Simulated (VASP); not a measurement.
Pt2SeS:

```
CELL_PARAMETERS angstrom
4.41594 0.00000 0.00000
-2.20797 3.82432 0.00000
0.00000 0.00000 4.63674
ATOMIC_POSITIONS crystal
Pt 0.33333 0.66667 0.00000
Pt 0.66667 0.33333 0.00000
Se 0.00000 0.00000 0.00000
S 0.00000 0.00000 0.50000
```

The cell was built by a generator and needn't be a form met in nature.

| Quantity | Value |
| --- | --- |
| Program | VASP 6.6.1 |
| Task | relaxation of cell and atoms |
| Functional | LDA |
| Potentials or basis | VASP PAW LDA potentials, release 64 (Pt, Se, S) |
| Cutoff | 600 eV |
| k mesh | 7 × 7 × 6 |
| Occupations | gaussian, width 0.05 eV |
| Spin | no spin polarisation |

At the start: pressure 9.0 GPa; volume 19.58 Å³/atom.

Where does the relaxation end?

Over 7 steps the energy falls by 37.6 meV/atom and the volume is 21.08 Å³/atom (+7.7 %); space group P6/mmm (No. 191, to 0.05 Å).

The path:
```
step  energy change (eV)  largest force (eV/Å)  pressure (GPa)  volume (Å³)
   1              0.0000                0.0000            8.99        78.30
   2              0.1065                0.0000           -8.27        91.43
   3             -0.1372                0.0000            0.03        83.55
   4             -0.1373                0.0000            0.22        83.42
   5             -0.1498                0.0000            0.05        84.16
   6             -0.1501                0.0000           -0.01        84.41
   7             -0.1502                0.0000            0.04        84.33
```

Final structure:
```yaml
crystal:
  lattice:
    - [4.50132, 0.00000, 0.00000]
    - [-2.25066, 3.89826, 0.00000]
    - [0.00000, 0.00000, 4.80568]
  atoms:
    - { symbol: Pt, position: [0.33333, 0.66667, 0.00000] }
    - { symbol: Pt, position: [0.66667, 0.33333, 0.00000] }
    - { symbol: Se, position: [0.00000, 0.00000, 0.00000] }
    - { symbol: S, position: [0.00000, 0.00000, 0.50000] }
```

The LDA cell relaxation behind this (4 atoms in its input) needed 3.9 min (wall time) on one MPI rank of Intel Xeon Platinum 8488C (Sapphire Rapids). Command: `mpirun -np 1 vasp_std > vasp.out`. The host was shared, so the time is rough.
